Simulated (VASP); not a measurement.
These are PBEsol GGA, VASP's PBE PAW potentials (set 64) (plane waves; VASP) values and carry that method's errors.

A VASP calculation is set up with these files.

**INCAR**
```
! general
SYSTEM =CdTe
PREC   =Accurate
ENCUT  =500
LREAL  =.FALSE.
LASPH  =.TRUE.

! electronic loop
EDIFF  =1E-6
NELM   =100
ALGO   =Normal
LMAXMIX=4

! smearing
ISMEAR =0
SIGMA  =0.05

! functional
GGA    =PS

! ions
IBRION =2
NSW    =40
ISIF   =3
EDIFFG =-0.02
PSTRESS=100

! output
LWAVE  =.FALSE.
LCHARG =.FALSE.
```

KPOINTS:
```
Automatic mesh
0
Gamma
8 8 8
0 0 0
```

**POSCAR**
```
CdTe
1.0
  0.0000000000   3.0774431744   3.0774431744
  3.0774431744   0.0000000000   3.0774431744
  3.0774431744   3.0774431744   0.0000000000
Cd Te
1 1
Cartesian
  0.0000000000   0.0000000000   0.0000000000
  1.5387215872   1.5387215872   1.5387215872
```

POTCAR, in this order: Cd Te (PBE.64 set). Program: vasp_std.

Unless said otherwise, spin-orbit coupling is left out, though it shifts the bands of the heavy elements here.

Task: Predict the energy per atom (σ→0, without the PV term) and the band gap (on the k-mesh).

Result: 
| Quantity | Result |
|---|---|
| energy per atom (σ→0) | -2.609 eV/atom |
| band gap (on the k-mesh) | 1.14 eV |

OSZICAR:
```
...
DAV:   7    -0.521859679795E+01    0.20862E-01   -0.14311E-01   869   0.306E+00    0.219E+00
DAV:   8    -0.521745685976E+01    0.11399E-02   -0.14127E-02   794   0.175E+00    0.654E-01
DAV:   9    -0.521740377920E+01    0.53081E-04   -0.83757E-04   874   0.379E-01    0.196E-01
DAV:  10    -0.521741740171E+01   -0.13623E-04   -0.12930E-04   829   0.109E-01    0.654E-02
DAV:  11    -0.521743288317E+01   -0.15481E-04   -0.43248E-05   820   0.674E-02    0.383E-02
DAV:  12    -0.521743101650E+01    0.18667E-05   -0.43208E-06   864   0.248E-02    0.177E-02
DAV:  13    -0.521743074016E+01    0.27633E-06   -0.27686E-06   829   0.122E-02
   1 F= -.15792059E+01 E0= -.15792059E+01  d E =-.157921E+01
```

With PSTRESS set, F and E0 in the last line of OSZICAR include the PV term, so they are enthalpies.

The structure was generated: CdTe was put into the zinc blende type (F-43m), its phase at ambient pressure. At 10 GPa real CdTe has gone over to denser phases, so this cell is hypothetical there. It was relaxed first under an external pressure of 10 GPa.
